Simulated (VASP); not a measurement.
# Si (Pm-3n) in VASP: further runs

The runs below take Si through single point, relaxation of cell and atoms, with PBE.

Everything below comes from runs of VASP 6.6.1. Logs are shortened: lines on timing, memory, paths and dates and some standing lists are left out, and cuts for length are marked.

### 1 The crystal as given

It takes space group Pm-3n (No. 223, cubic). Conventional cell: a = 4.915 Å, b = 4.915 Å, c = 4.915 Å, α = 90.00°, β = 90.00°, γ = 90.00°. Si (site symmetry m-3) has 12 Si at 2.75 Å as nearest neighbours. Si (site symmetry -4m2) is surrounded by 6 Si at 2.46 to 2.75 Å.

The cell was built by a generator and needn't be a form met in nature.

### 2 Single point, PBE

Contents of INCAR:

```
SYSTEM = Si
  ALGO = Normal
  EDIFF = 1E-6
  ENCUT = 520
  GGA = PE
  ISIF = 2
  ISMEAR = -1
  LASPH = .TRUE.
  LCHARG = .TRUE.
  LELF = .TRUE.
  LREAL = .FALSE.
  LVHAR = .TRUE.
  LWAVE = .FALSE.
  NBANDS = 26
  NELM = 80
  PREC = Accurate
  SIGMA = 0.1
```

Contents of KPOINTS:

```
k-points
0
G
  5 5 5
  0 0 0
```

Contents of POSCAR:

```
Si
1.0
    4.9145149114      0.0000000000      0.0000000000
    0.0000000000      4.9145149114      0.0000000000
    0.0000000000      0.0000000000      4.9145149114
Si
8
Direct
    0.0000000000      0.0000000000      1.0000000000
    0.5000000000      0.5000000000      0.5000000000
    0.2500000000      1.0000000000      0.5000000000
    0.7500000000      0.0000000000      0.5000000000
    0.5000000000      0.2500000000      1.0000000000
    0.5000000000      0.7500000000      0.0000000000
    0.0000000000      0.5000000000      0.2500000000
    0.0000000000      0.5000000000      0.7500000000
```

Potentials or basis: VASP PAW PBE potentials, release 64 (Si).

Run with:

```console
cat potpaw_PBE.64/Si/POTCAR > POTCAR
mpirun -np 1 vasp_std > vasp.out
```

OUTCAR:

```text
SYSTEM = Si
   EDIFF = 1E-6
   ENCUT = 520
   GGA = PE
   ISIF = 2
   ISMEAR = -1
   LASPH = .TRUE.
   LREAL = .FALSE.
   NELM = 80
   PREC = Accurate

 ion  position               nearest neighbor table
   1  0.000  0.000  0.000-   3 2.75   4 2.75   5 2.75   6 2.75   7 2.75   8 2.75   3 2.75   4 2.75
                             7 2.75   8 2.75   5 2.75   6 2.75
   2  0.500  0.500  0.500-   3 2.75   4 2.75   5 2.75   6 2.75   7 2.75   8 2.75   5 2.75   6 2.75
                             3 2.75   4 2.75   7 2.75   8 2.75
   3  0.250  0.000  0.500-   4 2.46   4 2.46   1 2.75   1 2.75   2 2.75   2 2.75   8 3.01   5 3.01
                             5 3.01   6 3.01   6 3.01   7 3.01   8 3.01   7 3.01
   4  0.750  0.000  0.500-   3 2.46   3 2.46   1 2.75   1 2.75   2 2.75   2 2.75   8 3.01   5 3.01
                             5 3.01   6 3.01   6 3.01   7 3.01   8 3.01   7 3.01
   5  0.500  0.250  0.000-   6 2.46   6 2.46   1 2.75   2 2.75   2 2.75   1 2.75   8 3.01   4 3.01
                             3 3.01   4 3.01   3 3.01   7 3.01   7 3.01   8 3.01
   6  0.500  0.750  0.000-   5 2.46   5 2.46   1 2.75   2 2.75   2 2.75   1 2.75   8 3.01   4 3.01
                             3 3.01   4 3.01   3 3.01   7 3.01   7 3.01   8 3.01
   7  0.000  0.500  0.250-   8 2.46   8 2.46   1 2.75   2 2.75   1 2.75   2 2.75   3 3.01   4 3.01
                             5 3.01   3 3.01   4 3.01   6 3.01   5 3.01   6 3.01
   8  0.000  0.500  0.750-   7 2.46   7 2.46   1 2.75   2 2.75   1 2.75   2 2.75   3 3.01   4 3.01
                             5 3.01   3 3.01   4 3.01   6 3.01   5 3.01   6 3.01

  LATTYP: Found a simple cubic cell.
 ALAT       =     4.9145149114

  Lattice vectors:

 A1 = (   4.9145149114,   0.0000000000,   0.0000000000)
 A2 = (   0.0000000000,   4.9145149114,   0.0000000000)
 A3 = (   0.0000000000,   0.0000000000,   4.9145149114)

Analysis of symmetry for initial positions (statically):
=====================================================================
 Subroutine PRICEL returns:
 Original cell was already a primitive cell.

 Routine SETGRP: Setting up the symmetry group for a
 simple cubic supercell.

 Subroutine GETGRP returns: Found 48 space group operations
 (whereof 24 operations were pure point group operations)
 out of a pool of 48 trial point group operations.

The static configuration has the point symmetry T_h .
 The point group associated with its full space group is O_h .

Analysis of symmetry for dynamics (positions and initial velocities):
=====================================================================
 Subroutine PRICEL returns:
 Original cell was already a primitive cell.

 Routine SETGRP: Setting up the symmetry group for a
 simple cubic supercell.

 Subroutine GETGRP returns: Found 48 space group operations
 (whereof 24 operations were pure point group operations)
 out of a pool of 48 trial point group operations.

The dynamic configuration has the point symmetry T_h .
 The point group associated with its full space group is O_h .

 Subroutine INISYM returns: Found 48 space group operations
 (whereof 24 operations are pure point group operations),
 and found     1 'primitive' translations

----------------------------------------------------------------------------------------

                                     Primitive cell

  volume of cell :     118.6976

  direct lattice vectors                    reciprocal lattice vectors
     4.914514911  0.000000000  0.000000000     0.203478882  0.000000000  0.000000000
     0.000000000  4.914514911  0.000000000     0.000000000  0.203478882  0.000000000
     0.000000000  0.000000000  4.914514911     0.000000000  0.000000000  0.203478882

  length of vectors
     4.914514911  4.914514911  4.914514911     0.203478882  0.203478882  0.203478882

  position of ions in fractional coordinates (direct lattice)
     0.000000000  0.000000000  0.000000000
     0.500000000  0.500000000  0.500000000
     0.250000000  0.000000000  0.500000000
     0.750000000  0.000000000  0.500000000
     0.500000000  0.250000000  0.000000000
     0.500000000  0.750000000  0.000000000
     0.000000000  0.500000000  0.250000000
     0.000000000  0.500000000  0.750000000

  ion indices of the primitive-cell ions
   primitive index   ion index
                 1           1
                 2           2
                 3           3
                 4           4
                 5           5
                 6           6
                 7           7
                 8           8

----------------------------------------------------------------------------------------

 KPOINTS: k-points

Automatic generation of k-mesh.
 Grid dimensions read from file:
 generate k-points for:    5    5    5

 Generating k-lattice:

  Cartesian coordinates                     Fractional coordinates (reciprocal lattice)
     0.040695776  0.000000000  0.000000000     0.200000000  0.000000000  0.000000000
     0.000000000  0.040695776  0.000000000     0.000000000  0.200000000  0.000000000
     0.000000000  0.000000000  0.040695776     0.000000000  0.000000000  0.200000000

  Length of vectors
     0.040695776  0.040695776  0.040695776

  Shift w.r.t. Gamma in fractional coordinates (k-lattice)
     0.000000000  0.000000000  0.000000000

 Subroutine IBZKPT returns following result:
 ===========================================

 Found     10 irreducible k-points:

 Following reciprocal coordinates:
            Coordinates               Weight
  0.000000  0.000000  0.000000      1.000000
  0.200000  0.000000  0.000000      6.000000
  0.400000  0.000000  0.000000      6.000000
  0.200000  0.200000  0.000000     12.000000
  0.400000  0.200000  0.000000     24.000000
  0.400000  0.400000  0.000000     12.000000
  0.200000  0.200000  0.200000      8.000000
  0.400000  0.200000  0.200000     24.000000
  0.400000  0.400000  0.200000     24.000000
  0.400000  0.400000  0.400000      8.000000
   k-points           NKPTS =     10   k-points in BZ     NKDIM =     10   number of bands    NBANDS=     26
   number of dos      NEDOS =    301   number of ions     NIONS =      8
   total plane-waves  NPLWV =  64000
   dimension x,y,z NGX =    40 NGY =   40 NGZ =   40
   dimension x,y,z NGXF=    80 NGYF=   80 NGZF=   80
   ions per type =               8
   NGX,Y,Z   is equivalent  to a cutoff of  13.53, 13.53, 13.53 a.u.
   NGXF,Y,Z  is equivalent  to a cutoff of  27.06, 27.06, 27.06 a.u.
 SYSTEM =  Si
   PREC   = accura    normal or accurate (medium, high low for compatibility)
   ISTART =      0    job   : 0-new  1-cont  2-samecut
   ICHARG =      2    charge: 1-file 2-atom 10-const
   ISPIN  =      1    spin polarized calculation?
   LNONCOLLINEAR =      F non collinear calculations
   LSORBIT =      F    spin-orbit coupling
   LASPH  =      T    aspherical Exc in radial PAW
   ENCUT  =  520.0 eV  38.22 Ry    6.18 a.u.   9.14  9.14  9.14*2*pi/ulx,y,z
   NELM   =     80;   NELMIN=  2; NELMDL= -5     # of ELM steps
   EDIFF  = 0.1E-05   stopping-criterion for ELM
   LREAL  =      F    real-space projection
   EDIFFG = 0.1E-04   stopping-criterion for IOM
   NSW    =      0    number of steps for IOM
   IBRION =     -1    ionic relax: 0-MD 1-quasi-New 2-CG
   NFREE  =      0    steps in history (QN), initial steepest desc. (CG)
   ISIF   =      2    stress and relaxation
   ISYM   =      2    0-nonsym 1-usesym 2-fastsym
   POTIM  = 0.5000    time-step for ionic-motion
   TEBEG  =    0.0;   TEEND  =   0.0 temperature during run
   PSTRESS=    0.0 pullay stress
   NELECT =      32.0000    total number of electrons
   NUPDOWN=      -1.0000    fix difference up-down
   EMIN   =  10.00;   EMAX   =-10.00  energy-range for DOS
   EFERMI =   0.00;   METHOD = LEGACY
   ISMEAR =    -1;   SIGMA  =   0.10  broadening in eV -4-tet -1-fermi 0-gaus
   EFERMI_NEDOS =   21; number of points for ismear=-14 and -15
   IALGO  =     38    algorithm
   IMIX   =      4    mixing-type and parameters
     AMIX     =   0.40;   BMIX     =  1.00
     AMIX_MAG =   1.60;   BMIX_MAG =  1.00
  volume/ion in A,a.u.               =      14.84       100.13
  Fermi-wavevector in a.u.,A,eV,Ry     =   1.057574  1.998525 15.217615  1.118463
  Thomas-Fermi vector in A             =   2.192852
   LORBIT       =      0    0 simple, 1 ext, 2 COOP (PROOUT), +10 PAW based schemes
   GGA     = PE    functional components
   LHFCALC =     F    Hartree Fock is set to
   AEXX    =    0.0000 exact exchange contribution
   IVDW    =     0    specifies the selected vdW correction
   LEPSILON=     F    determine dielectric tensor
   LRPA    =     F    only Hartree local field effects (RPA)
 non-spin polarized calculation
  energy-cutoff  :      520.00
  volume of cell :      118.70
 maximum number of plane-waves:      3205
 NGX is ok and might be reduce to    40
   NGX = 19   NGY = 19   NGZ = 19

 number of electron      31.9999999 magnetization

 Free energy of the ion-electron system (eV)
  ---------------------------------------------------
  ext. energy  EPLUGINS =         0.00000000
  ---------------------------------------------------
  free energy    TOTEN  =       -38.78563212 eV

  energy without entropy =      -38.65726459  energy(sigma->0) =      -38.72144836

 E-fermi :   9.8036     XC(G=0): -11.0856

 val. band max:        9.7759805400   @ k =   0.4000   0.4000   0.4000
 cond. band min:       9.8171987199   @ k =   0.2000   0.0000   0.0000
 fundamental gap:      0.0412181798
 Fermi energy:         9.8036328315

 k-point     1 :       0.0000    0.0000    0.0000
  band No.  band energies     occupation
      1      -4.4074      2.00000
      2       0.9843      2.00000
      3       0.9843      2.00000
      4       1.0424      2.00000
      5       2.0780      2.00000
      6       2.0780      2.00000
[... 18 lines left out ...]
     25      13.0557      0.00000
     26      13.0557      0.00000

 k-point     2 :       0.2000    0.0000    0.0000
  band No.  band energies     occupation
      1      -4.1678      2.00000
      2      -0.6339      2.00000
      3       1.2160      2.00000
      4       1.2567      2.00000
      5       2.3086      2.00000
      6       2.3086      2.00000
[... 18 lines left out ...]
     25      14.4316      0.00000
     26      15.2543      0.00000

 k-point     3 :       0.4000    0.0000    0.0000
  band No.  band energies     occupation
      1      -3.4510      2.00000
      2      -2.2651      2.00000
      3       1.9012      2.00000
      4       1.9481      2.00000
      5       2.9936      2.00000
      6       2.9936      2.00000
[... 18 lines left out ...]
     25      15.1430      0.00000
     26      15.3986      0.00000

 k-point     4 :       0.2000    0.2000    0.0000
  band No.  band energies     occupation
      1      -3.9283      2.00000
      2      -0.4083      2.00000
      3      -0.3885      2.00000
      4       1.4687      2.00000
      5       2.5390      2.00000
      6       3.0480      2.00000
[... 18 lines left out ...]
     25      14.3682      0.00000
     26      14.4560      0.00000

 k-point     5 :       0.4000    0.2000    0.0000
  band No.  band energies     occupation
      1      -3.2123      2.00000
      2      -2.0278      2.00000
      3       0.3047      2.00000
      4       1.4676      2.00000
      5       2.1555      2.00000
      6       3.2236      2.00000
[... 18 lines left out ...]
     25      14.8493      0.00000
     26      14.9798      0.00000

 k-point     6 :       0.4000    0.4000    0.0000
  band No.  band energies     occupation
      1      -2.4987      2.00000
      2      -1.3263      2.00000
      3      -1.3101      2.00000
      4      -0.1445      2.00000
      5       2.8348      2.00000
      6       3.8632      2.00000
[... 18 lines left out ...]
     25      13.9621      0.00000
     26      14.4491      0.00000

 k-point     7 :       0.2000    0.2000    0.2000
  band No.  band energies     occupation
      1      -3.6891      2.00000
      2      -0.1739      2.00000
      3      -0.1739      2.00000
      4      -0.1420      2.00000
      5       3.2326      2.00000
      6       3.2326      2.00000
[... 18 lines left out ...]
     25      14.6555      0.00000
     26      14.6555      0.00000

 k-point     8 :       0.4000    0.2000    0.2000
  band No.  band energies     occupation
      1      -2.9739      2.00000
      2      -1.7908      2.00000
      3       0.5258      2.00000
      4       0.5522      2.00000
      5       1.6800      2.00000
      6       1.7201      2.00000
[... 18 lines left out ...]
     25      14.6316      0.00000
     26      15.0981      0.00000

 k-point     9 :       0.4000    0.4000    0.2000
  band No.  band energies     occupation
      1      -2.2611      2.00000
      2      -1.0907      2.00000
      3      -1.0733      2.00000
      4       0.0901      2.00000
      5       1.2383      2.00000
      6       2.3565      2.00000
[... 18 lines left out ...]
     25      14.2656      0.00000
     26      14.5941      0.00000

 k-point    10 :       0.4000    0.4000    0.4000
  band No.  band energies     occupation
      1      -1.5508      2.00000
      2      -0.3869      2.00000
      3      -0.3869      2.00000
      4      -0.3536      2.00000
      5       0.7746      2.00000
      6       0.7746      2.00000
[... 18 lines left out ...]
     25      12.9777      0.00000
     26      13.3172      0.00000

------------------------ aborting loop because EDIFF is reached ----------------------------------------

  FORCE on cell =-STRESS in cart. coord.  units (eV):
  Direction    XX          YY          ZZ          XY          YZ          ZX
  --------------------------------------------------------------------------------------
  -------------------------------------------------------------------------------------
  Total       -0.0202068     -0.0202068     -0.0202068      0.0000000      0.0000000      0.0000000
  in kB       -0.2727514     -0.2727514     -0.2727514      0.0000000      0.0000000      0.0000000
  external PRESSURE =      -0.2727514 kB  Pullay stress =       0.0000000 kB

 VOLUME and BASIS-vectors are now :
 -----------------------------------------------------------------------------
  energy-cutoff  :      520.00
  volume of cell :      118.70
      direct lattice vectors                 reciprocal lattice vectors
     4.914514911  0.000000000  0.000000000     0.203478882  0.000000000  0.000000000
     0.000000000  4.914514911  0.000000000     0.000000000  0.203478882  0.000000000
     0.000000000  0.000000000  4.914514911     0.000000000  0.000000000  0.203478882

 POSITION                                       TOTAL-FORCE (eV/Angst)
 -----------------------------------------------------------------------------------
      0.00000      0.00000      0.00000        -0.000000      0.000000     -0.000000
      2.45726      2.45726      2.45726        -0.000000      0.000000     -0.000000
      1.22863      0.00000      2.45726        -0.000000     -0.000000     -0.000000
      3.68589      0.00000      2.45726         0.000000      0.000000      0.000000
      2.45726      1.22863      0.00000         0.000000     -0.000000     -0.000000
      2.45726      3.68589      0.00000         0.000000      0.000000      0.000000
      0.00000      2.45726      1.22863        -0.000000      0.000000     -0.000000
      0.00000      2.45726      3.68589         0.000000     -0.000000      0.000000
 -----------------------------------------------------------------------------------
    total drift:                                0.000000      0.000000      0.000000

  FREE ENERGIE OF THE ION-ELECTRON SYSTEM (eV)
  ---------------------------------------------------
  free  energy   TOTEN  =       -38.7856321194 eV

  energy  without entropy=      -38.6572645933  energy(sigma->0) =      -38.72144836
```

Wall time 27 s (1 thread of Intel Xeon Platinum 8259CL at 2.50GHz (Skylake/Cascade Lake), shared host); peak memory 0.22 GiB.

What came out:

- Free energy: -38.7856 eV
- Pressure: 0.0 GPa
- Band gap on the k mesh: none (metal or under the smearing width)

(Part 1 of 2 ends here.)
